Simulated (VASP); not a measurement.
# Hf2Pd2Se2Br2O3 (P1) in VASP: further runs

Hf2Pd2Se2Br2O3 is run at these levels: PBE; tasks: single point.

Everything below comes from runs of VASP 6.6.1. Logs are shortened: lines on timing, memory, paths and dates and some standing lists are left out, and cuts for length are marked.

## 1. The cell of the first run

The typed cell holds 11 atoms: a = 5.570 Å, b = 5.495 Å, c = 6.188 Å, α = 102.68°, β = 100.50°, γ = 93.38°.

## 2. Single point, PBE

INCAR

```
SYSTEM = Hf2Pd2Se2Br2O3
ALGO     = Normal         ! electronic algorithm
EDIFF    = 1E-7           ! SCF threshold, eV
ENCUT    = 520            ! plane-wave cutoff, eV
GGA      = PE             ! functional
ISIF     = 2              ! what is computed and relaxed
ISMEAR   = -1             ! smearing method
LASPH    = .True.         ! aspherical terms in the spheres
LCHARG   = .True.         ! write CHGCAR
LELF     = .True.         ! ELF
LREAL    = .False.        ! projectors in reciprocal space
LVHAR    = .True.       
LWAVE    = .False.        ! write WAVECAR
NBANDS   = 53             ! bands
NELM     = 100            ! most SCF steps
PREC     = Accurate       ! precision mode
SIGMA    = 0.05           ! smearing width, eV
```

KPOINTS

```
k-points
0
Gamma
  4 4 3
  0 0 0
```

POSCAR

```
Hf2Pd2Se2Br2O3
1.0
    5.5673767426      0.0983231599      0.1526911014
   -0.4139394606      5.4741684290     -0.2465981869
   -1.2702241922     -1.1918798256      5.9374127794
Hf Pd Se Br O
2 2 2 2 3
Direct
    0.7533707014      0.3801233841      0.3428963687
    0.2897410460      0.4755950527      0.5902663622
    0.9120634847      0.1539836950      0.8748383525
    0.2565504882      0.8774477924      0.3446319912
    0.5702294982      0.3982401689      0.9380826302
    0.6426929453      0.8056814686      0.5473111903
    0.8336800553      0.9323220776      0.1477292675
    0.2581170544      0.8838696262      0.8873356715
    0.9667681705      0.3335236282      0.6278832203
    0.4374809272      0.2204399652      0.3893984889
    0.0793156288      0.5387731413      0.3096464567
```

Potentials or basis: VASP PAW PBE potentials, release 64 (Hf_pv, Pd, Se, Br, O).

Started as:

```console
> cat potpaw_PBE.64/Hf_pv/POTCAR potpaw_PBE.64/Pd/POTCAR potpaw_PBE.64/Se/POTCAR potpaw_PBE.64/Br/POTCAR potpaw_PBE.64/O/POTCAR > POTCAR
> mpirun -np 1 vasp_std > vasp.out
```

OUTCAR:

```text
SYSTEM = Hf2Pd2Se2Br2O3
   EDIFF = 1E-7
   ENCUT = 520
   GGA = PE
   ISIF = 2
   ISMEAR = -1
   LASPH = .True.
   LREAL = .False.
   NELM = 100
   PREC = Accurate

 ion  position               nearest neighbor table
   1  0.753  0.380  0.343-   9 2.01  10 2.02  11 2.03   5 2.55   6 2.57   7 2.60   2 3.06   3 3.19
                             2 3.25
   2  0.290  0.476  0.590-  10 1.98   9 1.99  11 2.02   5 2.55   8 2.61   6 2.68   4 2.94   1 3.06
                             1 3.25   4 3.28   3 3.60
   3  0.912  0.154  0.875-   9 2.05   7 2.37   5 2.43   8 2.50   6 2.62   1 3.19   2 3.60
   4  0.257  0.877  0.345-  11 2.00  10 2.02   6 2.39   7 2.51   8 2.84   2 2.94   2 3.28
   5  0.570  0.398  0.938-   3 2.43   2 2.55   1 2.55
   6  0.643  0.806  0.547-   4 2.39   1 2.57   3 2.62   2 2.68
   7  0.834  0.932  0.148-   3 2.37   4 2.51   1 2.60
   8  0.258  0.884  0.887-   3 2.50   2 2.61   4 2.84
   9  0.967  0.334  0.628-   2 1.99   1 2.01   3 2.05
  10  0.437  0.220  0.389-   2 1.98   1 2.02   4 2.02
  11  0.079  0.539  0.310-   4 2.00   2 2.02   1 2.03

  LATTYP: Found a triclinic cell.
 ALAT       =    12.4814166834
 B/A-ratio  =     0.5863480488
 C/A-ratio  =     0.8228634148
 COS(alpha) =     0.0000246439
 COS(beta)  =     0.5150111437
 COS(gamma) =     0.8352691594

  Lattice vectors:

 A1 = (   2.6129888976,   3.1887319377,  11.7809184733)
 A2 = (  -1.6841636528,   4.2822886034,   5.6908145925)
 A3 = (   4.7110920110,  -6.5677250947,   6.3367020677)

Analysis of symmetry for initial positions (statically):
=====================================================================
 Subroutine PRICEL returns:
 Original cell was already a primitive cell.

 Routine SETGRP: Setting up the symmetry group for a
 triclinic supercell.

 Subroutine GETGRP returns: Found  1 space group operations
 (whereof  1 operations were pure point group operations)
 out of a pool of  2 trial point group operations.

The static configuration has the point symmetry C_1 .

Analysis of symmetry for dynamics (positions and initial velocities):
=====================================================================
 Subroutine PRICEL returns:
 Original cell was already a primitive cell.

 Routine SETGRP: Setting up the symmetry group for a
 triclinic supercell.

 Subroutine GETGRP returns: Found  1 space group operations
 (whereof  1 operations were pure point group operations)
 out of a pool of  2 trial point group operations.

The dynamic configuration has the point symmetry C_1 .

 Subroutine INISYM returns: Found  1 space group operations
 (whereof  1 operations are pure point group operations),
 and found     1 'primitive' translations

----------------------------------------------------------------------------------------

                                     Primitive cell

  volume of cell :     180.7263

  direct lattice vectors                    reciprocal lattice vectors
     5.567376743  0.098323160  0.152691101     0.178216944  0.015332384  0.041204788
    -0.413939461  5.474168429 -0.246598187    -0.004237207  0.183978605  0.036025487
    -1.270224192 -1.191879826  5.937412779    -0.004759148  0.007246872  0.168860117

  length of vectors
     5.570338034  5.495332249  6.187642324     0.183559787  0.187520444  0.169082541

  position of ions in fractional coordinates (direct lattice)
     0.753370701  0.380123384  0.342896369
     0.289741046  0.475595053  0.590266362
     0.912063485  0.153983695  0.874838352
     0.256550488  0.877447792  0.344631991
     0.570229498  0.398240169  0.938082630
     0.642692945  0.805681469  0.547311190
     0.833680055  0.932322078  0.147729267
     0.258117054  0.883869626  0.887335671
     0.966768171  0.333523628  0.627883220
     0.437480927  0.220439965  0.389398489
     0.079315629  0.538773141  0.309646457

  ion indices of the primitive-cell ions
   primitive index   ion index
                 1           1
                 2           2
                 3           3
                 4           4
                 5           5
                 6           6
                 7           7
                 8           8
                 9           9
                10          10
                11          11

----------------------------------------------------------------------------------------

 KPOINTS: k-points

Automatic generation of k-mesh.
 Grid dimensions read from file:
 generate k-points for:    4    4    3

 Generating k-lattice:

  Cartesian coordinates                     Fractional coordinates (reciprocal lattice)
     0.044554236  0.003833096  0.010301197     0.250000000  0.000000000  0.000000000
    -0.001059302  0.045994651  0.009006372    -0.000000000  0.250000000 -0.000000000
    -0.001586383  0.002415624  0.056286706    -0.000000000  0.000000000  0.333333333

  Length of vectors
     0.045889947  0.046880111  0.056360847

  Shift w.r.t. Gamma in fractional coordinates (k-lattice)
     0.000000000  0.000000000  0.000000000

 Subroutine IBZKPT returns following result:
 ===========================================

 Found     26 irreducible k-points:

 Following reciprocal coordinates:
            Coordinates               Weight
  0.000000  0.000000  0.000000      1.000000
  0.250000  0.000000  0.000000      2.000000
  0.500000  0.000000  0.000000      1.000000
 -0.000000  0.250000  0.000000      2.000000
  0.250000  0.250000  0.000000      2.000000
  0.500000  0.250000  0.000000      2.000000
[... 16 lines left out ...]
  0.000000 -0.250000  0.333333      2.000000
  0.250000 -0.250000  0.333333      2.000000
 [... further k-points ...]
   k-points           NKPTS =     26   k-points in BZ     NKDIM =     26   number of bands    NBANDS=     53
   number of dos      NEDOS =    301   number of ions     NIONS =     11
   total plane-waves  NPLWV =  84672
   dimension x,y,z NGX =    42 NGY =   42 NGZ =   48
   dimension x,y,z NGXF=    84 NGYF=   84 NGZF=   96
   ions per type =               2   2   2   2   3
   NGX,Y,Z   is equivalent  to a cutoff of  12.53, 12.71, 12.90 a.u.
   NGXF,Y,Z  is equivalent  to a cutoff of  25.07, 25.41, 25.79 a.u.
 SYSTEM =  Hf2Pd2Se2Br2O3
   PREC   = accura    normal or accurate (medium, high low for compatibility)
   ISTART =      0    job   : 0-new  1-cont  2-samecut
   ICHARG =      2    charge: 1-file 2-atom 10-const
   ISPIN  =      1    spin polarized calculation?
   LNONCOLLINEAR =      F non collinear calculations
   LSORBIT =      F    spin-orbit coupling
   LASPH  =      T    aspherical Exc in radial PAW
   ENCUT  =  520.0 eV  38.22 Ry    6.18 a.u.  10.36 10.22 11.50*2*pi/ulx,y,z
   NELM   =    100;   NELMIN=  2; NELMDL= -5     # of ELM steps
   EDIFF  = 0.1E-06   stopping-criterion for ELM
   LREAL  =      F    real-space projection
   EDIFFG = 0.1E-05   stopping-criterion for IOM
   NSW    =      0    number of steps for IOM
   IBRION =     -1    ionic relax: 0-MD 1-quasi-New 2-CG
   NFREE  =      0    steps in history (QN), initial steepest desc. (CG)
   ISIF   =      2    stress and relaxation
   ISYM   =      2    0-nonsym 1-usesym 2-fastsym
   POTIM  = 0.5000    time-step for ionic-motion
   TEBEG  =    0.0;   TEEND  =   0.0 temperature during run
   PSTRESS=    0.0 pullay stress
   NELECT =      84.0000    total number of electrons
   NUPDOWN=      -1.0000    fix difference up-down
   EMIN   =  10.00;   EMAX   =-10.00  energy-range for DOS
   EFERMI =   0.00;   METHOD = LEGACY
   ISMEAR =    -1;   SIGMA  =   0.05  broadening in eV -4-tet -1-fermi 0-gaus
   EFERMI_NEDOS =   21; number of points for ismear=-14 and -15
   IALGO  =     38    algorithm
   IMIX   =      4    mixing-type and parameters
     AMIX     =   0.40;   BMIX     =  1.00
     AMIX_MAG =   1.60;   BMIX_MAG =  1.00
  volume/ion in A,a.u.               =      16.43       110.87
  Fermi-wavevector in a.u.,A,eV,Ry     =   1.268121  2.396402 21.879963  1.608132
  Thomas-Fermi vector in A             =   2.401233
   LORBIT       =      0    0 simple, 1 ext, 2 COOP (PROOUT), +10 PAW based schemes
   GGA     = PE    functional components
   LHFCALC =     F    Hartree Fock is set to
   AEXX    =    0.0000 exact exchange contribution
   IVDW    =     0    specifies the selected vdW correction
   LEPSILON=     F    determine dielectric tensor
   LRPA    =     F    only Hartree local field effects (RPA)
 non-spin polarized calculation
  energy-cutoff  :      520.00
  volume of cell :      180.73
 maximum number of plane-waves:      4893
 NGX is ok and might be reduce to    42
   NGX = 21   NGY = 21   NGZ = 23

 number of electron      84.0000003 magnetization

 Free energy of the ion-electron system (eV)
  ---------------------------------------------------
  ext. energy  EPLUGINS =         0.00000000
  ---------------------------------------------------
  free energy    TOTEN  =       -68.89487165 eV

  energy without entropy =      -68.88421018  energy(sigma->0) =      -68.88954092

 E-fermi :   5.6288     XC(G=0): -10.9099

 val. band max:        5.5102715995   @ k =   0.5000   0.0000   0.0000
 cond. band min:       5.7128168264   @ k =   0.5000   0.5000   0.0000
 fundamental gap:      0.2025452268
 Fermi energy:         5.6288000883

 k-point     1 :       0.0000    0.0000    0.0000
  band No.  band energies     occupation
      1     -25.8054      2.00000
      2     -25.4892      2.00000
      3     -25.4505      2.00000
      4     -25.3943      2.00000
      5     -25.3178      2.00000
      6     -25.1662      2.00000
[... 45 lines left out ...]
     52      10.7191      0.00000
     53      10.9062      0.00000

 k-point     2 :       0.2500    0.0000    0.0000
  band No.  band energies     occupation
      1     -25.7739      2.00000
      2     -25.5400      2.00000
      3     -25.4383      2.00000
      4     -25.3807      2.00000
      5     -25.3082      2.00000
      6     -25.1854      2.00000
[... 45 lines left out ...]
     52      10.8101      0.00000
     53      11.2857      0.00000

 k-point     3 :       0.5000    0.0000    0.0000
  band No.  band energies     occupation
      1     -25.7223      2.00000
      2     -25.6065      2.00000
      3     -25.4181      2.00000
      4     -25.3888      2.00000
      5     -25.2722      2.00000
      6     -25.2216      2.00000
[... 45 lines left out ...]
     52      11.1058      0.00000
     53      11.4997      0.00000
[... 1065 lines left out ...]
 k-point    23 :       0.0000   -0.2500    0.3333
  band No.  band energies     occupation
      1     -25.8050      2.00000
      2     -25.4894      2.00000
      3     -25.4514      2.00000
      4     -25.3950      2.00000
      5     -25.3177      2.00000
      6     -25.1671      2.00000
[... 45 lines left out ...]
     52      10.7985      0.00000
     53      11.1697      0.00000

 k-point    24 :       0.2500   -0.2500    0.3333
  band No.  band energies     occupation
      1     -25.7734      2.00000
      2     -25.5389      2.00000
      3     -25.4396      2.00000
      4     -25.3819      2.00000
      5     -25.3091      2.00000
      6     -25.1851      2.00000
[... 45 lines left out ...]
     52      10.7978      0.00000
     53      11.1290      0.00000

 [... further k-points ...]

------------------------ aborting loop because EDIFF is reached ----------------------------------------

  FORCE on cell =-STRESS in cart. coord.  units (eV):
  Direction    XX          YY          ZZ          XY          YZ          ZX
  --------------------------------------------------------------------------------------
  -------------------------------------------------------------------------------------
  Total       21.6287388     21.9202118     21.8077071     -0.1701476      0.0069990      0.0032564
  in kB      191.7434377    194.3274089    193.3300307     -1.5083951      0.0620481      0.0288687
  external PRESSURE =     193.1336258 kB  Pullay stress =       0.0000000 kB

 VOLUME and BASIS-vectors are now :
 -----------------------------------------------------------------------------
  energy-cutoff  :      520.00
  volume of cell :      180.73
      direct lattice vectors                 reciprocal lattice vectors
     5.567376743  0.098323160  0.152691101     0.178216944  0.015332384  0.041204788
    -0.413939461  5.474168429 -0.246598187    -0.004237207  0.183978605  0.036025487
    -1.270224192 -1.191879826  5.937412779    -0.004759148  0.007246872  0.168860117

 POSITION                                       TOTAL-FORCE (eV/Angst)
 -----------------------------------------------------------------------------------
      3.60140      1.74624      2.05721         0.069400     -0.047909      0.083401
      0.66646      1.92845      3.43162        -0.071364     -0.036843     -0.118799
      3.90282     -0.11009      5.29557         0.008228      0.006248     -0.008968
      0.62734      4.41776      1.86902        -0.001458      0.003688     -0.003919
      1.81826      1.11802      5.55865        -0.021199      0.014048      0.004677
      2.54940      3.82130      3.14907         0.004109     -0.031570      0.005480
      4.06784      5.00958      0.77452        -0.023406      0.021278      0.025104
     -0.05595      3.80623      5.08993         0.013394     -0.032780     -0.024280
      4.44675      1.17246      3.79337         0.053843      0.086576     -0.120843
      1.84975      0.78562      2.32446         0.059095      0.133301      0.046360
     -0.17476      2.58807      1.71775        -0.090641     -0.116038      0.111787
 -----------------------------------------------------------------------------------
    total drift:                                0.000901     -0.000292      0.000154

  FREE ENERGIE OF THE ION-ELECTRON SYSTEM (eV)
  ---------------------------------------------------
  free  energy   TOTEN  =       -68.8948716485 eV

  energy  without entropy=      -68.8842101846  energy(sigma->0) =      -68.88954092
```

Run time: 6.5 min. Hardware: 1 thread of Intel Xeon Platinum 8259CL at 2.50GHz (Skylake/Cascade Lake), shared host; peak memory 0.45 GiB.

Results:

```
Free energy            : -68.8949 eV
Pressure               : 19.3 GPa
Largest force          : 0.185 eV/Å
Band gap on the k mesh : 0.20 eV (least direct gap 0.37 eV)
```

Forces on the atoms (eV/Å):
```
Hf   0.069 -0.048  0.083
Hf  -0.071 -0.037 -0.119
Pd   0.008  0.006 -0.009
Pd  -0.001  0.004 -0.004
Se  -0.021  0.014  0.005
Se   0.004 -0.032  0.005
Br  -0.023  0.021  0.025
Br   0.013 -0.033 -0.024
O    0.054  0.087 -0.121
O    0.059  0.133  0.046
O   -0.091 -0.116  0.112
```

Levels at points of the mesh, in eV from the valence-band top:
```tsv
k point	band 38	band 39	band 40	band 41	band 42	band 43	band 44	band 45	band 46	band 47
(0.00, 0.00, 0.00)	-1.62	-1.34	-0.75	-0.32	-0.13	0.24	0.47	2.95	3.02	3.44
(0.50, 0.00, 0.00)	-1.67	-1.58	-1.14	-0.34	0.00	1.07	1.21	2.68	2.95	3.19
(0.00, 0.50, 0.00)	-1.49	-1.17	-1.13	-0.54	-0.25	0.99	1.15	2.83	2.86	3.08
(0.50, 0.50, 0.00)	-1.67	-1.53	-0.92	-0.52	-0.39	0.20	1.00	2.46	2.67	3.13
```

Caveat: the cell stands under pressure; semilocal functionals underestimate gaps, and a narrow one can read as zero; spin-orbit coupling is left out, which moves the levels of the heavy elements. A k mesh can miss the band edges.

(Part 1 of 2 ends here.)
